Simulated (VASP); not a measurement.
# CNHO: convergence, molecular dynamics at constant energy

CNHO, molecule in box, 4 atoms in the cell. PBE, molecular dynamics; PAW potentials N, C, O, H (PBE set). VASP 6.6.1.

Wanted: spread of the conserved energy within 1 meV/atom.

Ensemble: NVE; Temperature set (K): 600; Hydrogen mass (amu): natural.

POSCAR:
```
HCNO
1.0
   12.0000000000      0.0000000000      0.0000000000
    0.0000000000     11.0000000000      0.0000000000
    0.0000000000      0.0000000000     10.0000000000
N C O H
1 1 1 1
Direct
    0.5449500000      0.4559272700      0.4631000000
    0.4643416700      0.5060727300      0.5100000000
    0.3810500000      0.5501090900      0.5437000000
    0.6211166700      0.4537090900      0.5046400000
```

## Time step (fs)

| Time step (fs) | Spread of the conserved energy (meV/atom) | Time (s) |
|---|---|---|
| 3 | no result | 52 |
| 2 | 9.7 | 63 |
| 1.5 | 5.0 | 81 |
| 1 | 1.8 | 130 |
| 0.75 | 1.0 | 124 |
| 0.5 | 0.4 | 130 |
| 0.25 (reference) | 0.1 | 183 |

Chosen: 0.75, the loosest value from which every tighter one stays within the tolerance.

## All choices together

| Input | Spread of the conserved energy (meV/atom) | Time (s) |
|---|---|---|
| chosen settings | 1.0 | 124 |
| reference settings throughout | 0.1 | 183 |

The tolerance is met.

## The input

INCAR:
```
SYSTEM = HCNO
GGA = PE ; PREC = Normal
ENCUT = 400 ; EDIFF = 1E-6
NELMIN = 4 ; NELM = 60
ALGO = Normal ; LREAL = Auto
LASPH = .True. ; ISMEAR = 0
SIGMA = 0.05 ; ISYM = 0
LWAVE = .False. ; LCHARG = .False.
IBRION = 0 ; NSW = 53
POTIM = 0.75 ; TEBEG = 600
MDALGO = 1 ; ANDERSEN_PROB = 0.0
ISIF = 0 ; RANDOM_SEED = 428447 0 0
NCORE = 4
```

KPOINTS:
```
k-points
0
Gamma
  1 1 1
```

Commands:
```
cat potpaw_PBE.64/N/POTCAR potpaw_PBE.64/C/POTCAR potpaw_PBE.64/O/POTCAR potpaw_PBE.64/H/POTCAR > POTCAR
mpirun -np 4 vasp_gam > vasp.out
```

Limits: 40 fs of 4 atoms are too short for converged averages.

The chosen input took VASP 6.6.1 124 s on 4 cores (Intel Xeon 6975P-C (Granite Rapids)), a shared host.

## An input that fails: time step far too long

It runs to its end, but gives no usable result.

Changed tags against the starting input:
```
- NSW = 80
- POTIM = 0.5
+ NSW = 20
+ POTIM = 5
```
